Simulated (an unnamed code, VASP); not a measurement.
**One calculation of Rb2Ge3, two programs**

Contents of INCAR:

```
SYSTEM = Rb2Ge3
PREC     = Accurate       ! precision mode
ENCUT    = 600            ! plane-wave cutoff, eV
EDIFF    = 1E-6           ! SCF threshold, eV
ISMEAR   = 0              ! smearing method
SIGMA    = 0.1            ! smearing width, eV
LREAL    = .False.        ! projectors in reciprocal space
LASPH    = .True.         ! aspherical terms in the spheres
NELM     = 100            ! most SCF steps
ALGO     = Normal         ! electronic algorithm
ISIF     = 3              ! what is computed and relaxed
LWAVE    = .False.        ! write WAVECAR
LCHARG   = .False.        ! write CHGCAR
GGA      = PE             ! functional
IBRION   = 2              ! ionic algorithm
NSW      = 90             ! ionic steps
EDIFFG   = -0.04          ! ionic threshold
```

File KPOINTS:

```
regular mesh
0
Gamma
  4 4 4
  0 0 0
```

The input POSCAR:

```
Rb2Ge3
1.0
   -3.9191835900      3.9191835900      3.9191835900
    3.9191835900     -3.9191835900      3.9191835900
    3.9191835900      3.9191835900     -3.9191835900
Rb Ge
4 6
Direct
    0.0000000000      0.2500000000      0.5000000000
    0.2500000000      0.2500000000      0.2500000000
    0.2500000000      0.5000000000      0.0000000000
    0.5000000000      0.0000000000      0.2500000000
    0.6250000000      0.2500000000      0.8750000000
    0.8750000000      0.6250000000      0.2500000000
    0.7500000000      0.6250000000      0.8750000000
    0.2500000000      0.8750000000      0.6250000000
    0.8750000000      0.7500000000      0.6250000000
    0.6250000000      0.8750000000      0.7500000000
```

Input for the unnamed code:

```yaml
crystal:
  lattice:
    - [-3.91918359, 3.91918359, 3.91918359]
    - [3.91918359, -3.91918359, 3.91918359]
    - [3.91918359, 3.91918359, -3.91918359]
  atoms:
    - { symbol: Rb, position: [0.0, 0.25, 0.5] }
    - { symbol: Rb, position: [0.25, 0.25, 0.25] }
    - { symbol: Rb, position: [0.25, 0.5, 0.0] }
    - { symbol: Rb, position: [0.5, 0.0, 0.25] }
    - { symbol: Ge, position: [0.625, 0.25, 0.875] }
    - { symbol: Ge, position: [0.875, 0.625, 0.25] }
    - { symbol: Ge, position: [0.75, 0.625, 0.875] }
    - { symbol: Ge, position: [0.25, 0.875, 0.625] }
    - { symbol: Ge, position: [0.875, 0.75, 0.625] }
    - { symbol: Ge, position: [0.625, 0.875, 0.75] }
basis:
  ecutwfc: 420
kpoints:
  mp_grid: { grid: [4, 4, 4] }
hamiltonian:
  xc: pbe
scf:
  occupations: { method: gaussian, width: 0.1 }
  lower_state_search: "off"
output:
  forces: true
  stress: true
  eigenvalues: true
relax:
  adjacent_minimum: "off"
  f_tol: 0.04
  max_steps: 70
  cell: { stress_tol: 0.4 }
```

Alike in both runs: task relaxation of cell and atoms; functional PBE; k mesh 4 × 4 × 4; occupations gaussian, width 0.1 eV; no spin polarisation.

|  | VASP | unnamed code |
| --- | --- | --- |
| version | VASP 6.6.1 | unnamed code |
| potentials or method | VASP PAW PBE potentials, release 64 (Rb_sv, Ge_d) | scalar-relativistic, plane waves, PAW |
| plane-wave cutoff (eV) | 600 | 420 |
| valence electrons in the cell | 120 | 120 |

|  | VASP | unnamed code | unnamed code less VASP |
| --- | --- | --- | --- |
| gap on the k mesh at the Fermi level, each at its own relaxed structure (eV) | none | none | - |
| relaxed volume (Å³/atom) | 33.93 | 33.66 | -0.263 |
| relaxed cell length with the largest relative difference (Å) | 7.610 | 7.590 | -0.0197 |
| energy change over the relaxation (meV/atom) | -376 | -371 | +4.8 |

A gap of «none» marks a metal or a gap that the smearing closes.

Caveats: the volume moved by over 15 % (VASP).

Cost of the runs:

- unnamed code: 100 s of wall time on 1 thread of an Arm Neoverse V2, started by `dft run input.yaml --threads 1 --pin off --max-ram 2560MiB --backend cpu --events-out ev --progress --plain --runs-dir out`.

Each time is that of a single run on a shared host, so it is rough. The unnamed code's time covers its whole relaxation, of 7 steps. The unnamed code was a development build.
